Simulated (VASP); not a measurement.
Level of theory: PBE GGA, VASP's PBE PAW potentials (set 64) (plane waves; VASP 6.6.1).

The input files of a VASP run:

POSCAR:
```
Si
1.0
  0.0000000000   2.7155000000   2.7155000000
  2.7155000000   0.0000000000   2.7155000000
  2.7155000000   2.7155000000   0.0000000000
Si
2
direct
 -0.0128889707   0.0128889707   0.0313017860
  0.2500000000   0.2500000000   0.2500000000
```

File KPOINTS:
```
Automatic mesh
0
Gamma
6 6 6
0 0 0
```

### INCAR
```
SYSTEM = Si
PREC = Accurate
ENCUT = 400
EDIFF = 1E-7
NELM = 100
ALGO = Normal
LREAL = .FALSE.
LASPH = .TRUE.
ISMEAR = 0
SIGMA = 0.05
GGA = PE
LWAVE = .FALSE.
LCHARG = .FALSE.
ISIF = 3
IBRION = 2
NSW = 40
EDIFFG = -0.001
```

POTCAR, in this order: Si (PBE.64 set). Program: vasp_std.

Output of the run:

**OSZICAR**
```
...
DAV:   9    -0.107076042042E+02   -0.24335E-03   -0.27412E-04  2376   0.114E-01    0.576E-02
DAV:  10    -0.107076533776E+02   -0.49173E-04   -0.41113E-05  2232   0.491E-02    0.711E-03
DAV:  11    -0.107076577069E+02   -0.43293E-05   -0.52678E-06  2432   0.171E-02    0.328E-03
DAV:  12    -0.107076581305E+02   -0.42356E-06   -0.64161E-07  2336   0.633E-03    0.438E-04
DAV:  13    -0.107076581039E+02    0.26613E-07   -0.12831E-08  1480   0.926E-04
   1 F= -.10707658E+02 E0= -.10707643E+02  d E =-.107077E+02
       N       E                     dE             d eps       ncg     rms          rms(c)
DAV:   1    -0.107860114105E+02   -0.78353E-01   -0.10418E+01  2056   0.194E+01    0.148E+00
DAV:   2    -0.107710118376E+02    0.15000E-01   -0.40766E-01  2320   0.519E+00    0.831E-01
DAV:   3    -0.107432170912E+02    0.27795E-01   -0.11118E-01  2336   0.209E+00    0.131E-01
DAV:   4    -0.107436518929E+02   -0.43480E-03   -0.88149E-03  2048   0.743E-01    0.129E-01
DAV:   5    -0.107436356551E+02    0.16238E-04   -0.31035E-04  2904   0.126E-01    0.551E-02
DAV:   6    -0.107435812818E+02    0.54373E-04   -0.19824E-04  2240   0.859E-02    0.156E-02
DAV:   7    -0.107435845558E+02   -0.32739E-05   -0.18270E-05  2264   0.311E-02    0.779E-03
DAV:   8    -0.107435848740E+02   -0.31825E-06   -0.55632E-07  2616   0.560E-03    0.189E-03
DAV:   9    -0.107435849320E+02   -0.57985E-07   -0.16363E-08  1240   0.114E-03
   2 F= -.10743585E+02 E0= -.10743585E+02  d E =-.359268E-01
       N       E                     dE             d eps       ncg     rms          rms(c)
DAV:   1    -0.108207141253E+02   -0.77129E-01   -0.22305E+00  2048   0.899E+00    0.751E-01
DAV:   2    -0.108159377626E+02    0.47764E-02   -0.84937E-02  2264   0.238E+00    0.345E-01
DAV:   3    -0.108106018225E+02    0.53359E-02   -0.20060E-02  2360   0.890E-01    0.606E-02
DAV:   4    -0.108107296271E+02   -0.12780E-03   -0.16135E-03  2032   0.314E-01    0.702E-02
DAV:   5    -0.108107210817E+02    0.85454E-05   -0.33806E-05  2872   0.423E-02    0.350E-02
DAV:   6    -0.108107221731E+02   -0.10914E-05   -0.17647E-05  2280   0.271E-02    0.462E-03
DAV:   7    -0.108107226201E+02   -0.44700E-06   -0.15902E-06  2216   0.959E-03    0.233E-03
DAV:   8    -0.108107226636E+02   -0.43523E-07   -0.54080E-08  1688   0.186E-03
   3 F= -.10810723E+02 E0= -.10810721E+02  d E =-.103065E+00
       N       E                     dE             d eps       ncg     rms          rms(c)
DAV:   1    -0.108276725148E+02   -0.16950E-01   -0.27157E-01  2120   0.323E+00    0.307E-01
DAV:   2    -0.108242144435E+02    0.34581E-02   -0.13421E-02  2872   0.879E-01    0.154E-01
DAV:   3    -0.108227184676E+02    0.14960E-02   -0.54563E-03  2560   0.457E-01    0.345E-02
DAV:   4    -0.108227465092E+02   -0.28042E-04   -0.39193E-04  1968   0.152E-01    0.230E-02
DAV:   5    -0.108227441014E+02    0.24078E-05   -0.12159E-05  2792   0.242E-02    0.704E-03
DAV:   6    -0.108227447322E+02   -0.63079E-06   -0.14498E-06  2296   0.866E-03    0.163E-03
DAV:   7    -0.108227448781E+02   -0.14587E-06   -0.25483E-07  2256   0.356E-03    0.377E-04
DAV:   8    -0.108227448783E+02   -0.21544E-09   -0.28673E-09  1256   0.433E-04
   4 F= -.10822745E+02 E0= -.10822745E+02  d E =-.120222E-01
       N       E                     dE             d eps       ncg     rms          rms(c)
DAV:   1    -0.108231004364E+02   -0.35556E-03   -0.67242E-03  2224   0.509E-01    0.483E-02
DAV:   2    -0.108230148433E+02    0.85593E-04   -0.32928E-04  2840   0.138E-01    0.243E-02
DAV:   3    -0.108229780347E+02    0.36809E-04   -0.13527E-04  2528   0.720E-02    0.541E-03
DAV:   4    -0.108229787884E+02   -0.75374E-06   -0.97637E-06  1992   0.240E-02    0.364E-03
DAV:   5    -0.108229787916E+02   -0.31347E-08   -0.30569E-07  2520   0.382E-03
   5 F= -.10822979E+02 E0= -.10822979E+02  d E =-.122561E-01
       N       E                     dE             d eps       ncg     rms          rms(c)
DAV:   1    -0.108311568418E+02   -0.81781E-02   -0.24474E-01  2320   0.284E+00    0.330E-01
DAV:   2    -0.108272880619E+02    0.38688E-02   -0.11143E-02  2672   0.809E-01    0.158E-01
DAV:   3    -0.108255800832E+02    0.17080E-02   -0.68399E-03  2544   0.505E-01    0.345E-02
DAV:   4    -0.108256117632E+02   -0.31680E-04   -0.45160E-04  1944   0.167E-01    0.220E-02
DAV:   5    -0.108256087986E+02    0.29646E-05   -0.19944E-05  2800   0.305E-02    0.414E-03
DAV:   6    -0.108256087270E+02    0.71660E-07   -0.15345E-06  2384   0.833E-03    0.231E-03
DAV:   7    -0.108256089344E+02   -0.20742E-06   -0.37416E-07  2168   0.454E-03    0.300E-04
DAV:   8    -0.108256089309E+02    0.35277E-08   -0.42500E-09  1208   0.550E-04
   6 F= -.10825609E+02 E0= -.10825609E+02  d E =-.263014E-02
       N       E                     dE             d eps       ncg     rms          rms(c)
DAV:   1    -0.108262647043E+02   -0.65577E-03   -0.14976E-02  2288   0.700E-01    0.817E-02
DAV:   2    -0.108260282939E+02    0.23641E-03   -0.68030E-04  2728   0.201E-01    0.391E-02
DAV:   3    -0.108259234016E+02    0.10489E-03   -0.41866E-04  2536   0.126E-01    0.858E-03
DAV:   4    -0.108259253496E+02   -0.19480E-05   -0.28258E-05  1928   0.417E-02    0.544E-03
DAV:   5    -0.108259251441E+02    0.20543E-06   -0.12182E-06  2792   0.753E-03    0.986E-04
DAV:   6    -0.108259251383E+02    0.57903E-08   -0.81956E-08  1336   0.200E-03
   7 F= -.10825925E+02 E0= -.10825925E+02  d E =-.294635E-02
       N       E                     dE             d eps       ncg     rms          rms(c)
DAV:   1    -0.108260295055E+02   -0.10436E-03   -0.55039E-03  2216   0.440E-01    0.417E-02
DAV:   2    -0.108260034860E+02    0.26019E-04   -0.20550E-04  2384   0.117E-01    0.183E-02
DAV:   3    -0.108259849018E+02    0.18584E-04   -0.69036E-05  2488   0.522E-02    0.373E-03
DAV:   4    -0.108259853227E+02   -0.42090E-06   -0.56003E-06  1960   0.185E-02    0.326E-03
DAV:   5    -0.108259852364E+02    0.86288E-07   -0.11529E-07  2056   0.251E-03
   8 F= -.10825985E+02 E0= -.10825985E+02  d E =-.600981E-04
       N       E                     dE             d eps       ncg     rms          rms(c)
DAV:   1    -0.108260062649E+02   -0.20942E-04   -0.55841E-04  2144   0.140E-01    0.135E-02
DAV:   2    -0.108260037332E+02    0.25317E-05   -0.21037E-05  2448   0.375E-02    0.585E-03
DAV:   3    -0.108260019254E+02    0.18078E-05   -0.69684E-06  2552   0.167E-02    0.116E-03
DAV:   4    -0.108260019899E+02   -0.64448E-07   -0.56193E-07  1888   0.587E-03
   9 F= -.10826002E+02 E0= -.10826002E+02  d E =-.768515E-04
       N       E                     dE             d eps       ncg     rms          rms(c)
DAV:   1    -0.108260093758E+02   -0.74503E-05   -0.12833E-04  2208   0.710E-02    0.345E-03
DAV:   2    -0.108260097631E+02   -0.38733E-06   -0.42938E-06  2640   0.168E-02    0.189E-03
DAV:   3    -0.108260097684E+02   -0.53259E-08   -0.35490E-08  2160   0.152E-03
  10 F= -.10826010E+02 E0= -.10826010E+02  d E =-.777853E-05
       N       E                     dE             d eps       ncg     rms          rms(c)
DAV:   1    -0.108260099786E+02   -0.21549E-06   -0.54883E-06  2264   0.148E-02    0.683E-04
DAV:   2    -0.108260099921E+02   -0.13531E-07   -0.18309E-07  2464   0.349E-03
  11 F= -.10826010E+02 E0= -.10826010E+02  d E =-.800223E-05
       N       E                     dE             d eps       ncg     rms          rms(c)
DAV:   1    -0.108260128488E+02   -0.28702E-05   -0.84022E-05  2312   0.523E-02    0.551E-03
DAV:   2    -0.108260119502E+02    0.89861E-06   -0.34012E-06  2536   0.144E-02    0.267E-03
DAV:   3    -0.108260115295E+02    0.42074E-06   -0.17937E-06  2680   0.820E-03    0.586E-04
DAV:   4    -0.108260115421E+02   -0.12623E-07   -0.10726E-07  1320   0.264E-03
  12 F= -.10826012E+02 E0= -.10826012E+02  d E =-.154998E-05
```

OUTCAR:
```
------------------------ aborting loop because EDIFF is reached ----------------------------------------
  FORCE on cell =-STRESS in cart. coord.  units (eV):
  Direction    XX          YY          ZZ          XY          YZ          ZX
  --------------------------------------------------------------------------------------
  Total        0.0001722     -0.0001286     -0.0001480      0.0002053      0.0016640      0.0009648
  in kB        0.0067437     -0.0050368     -0.0057944      0.0080406      0.0651667      0.0377837
  external PRESSURE =      -0.0013625 kB  Pullay stress =       0.0000000 kB
  volume of cell :       40.91
      direct lattice vectors                 reciprocal lattice vectors
    -0.000170998  2.734739360  2.734825515    -0.182833137  0.182826163  0.182822205
     2.734669059 -0.000100026  2.734932610     0.182824224 -0.182820758  0.182826430
     2.734809699  2.734887782  0.000026236     0.182829901  0.182822788 -0.182805597
 POSITION                                       TOTAL-FORCE (eV/Angst)
 -----------------------------------------------------------------------------------
      0.06026      2.75993      2.73485        -0.000721     -0.000496     -0.000458
      1.42775      1.39255      1.36743         0.000721      0.000496      0.000458
 -----------------------------------------------------------------------------------
    total drift:                               -0.000000      0.000000     -0.000000
  FREE ENERGIE OF THE ION-ELECTRON SYSTEM (eV)
  ---------------------------------------------------
  free  energy   TOTEN  =       -10.8260115421 eV

  energy  without entropy=      -10.8260115421  energy(sigma->0) =      -10.82601154

 reached required accuracy - stopping structural energy minimisation
```
(Selected blocks of OUTCAR.)

### CONTCAR
```
Si
   1.00000000000000
    -0.0001709978666301    2.7347393602115568    2.7348255147343972
     2.7346690592375138   -0.0001000259657484    2.7349326098213145
     2.7348096985090291    2.7348877819417265    0.0000262360744995
  Si
     2
Direct
     0.9935590804386663    0.0064477712901538    0.0156501634421273
     0.2435519488613365    0.2564411994098433    0.2656516225578730
```

Energy and stress use the plane-wave basis of the starting cell.

The compound is Si in the diamond structure. In the starting cell atoms are displaced from their ideal sites. This run relaxes it. Symmetry was kept, so distortions that lower it aren't found.
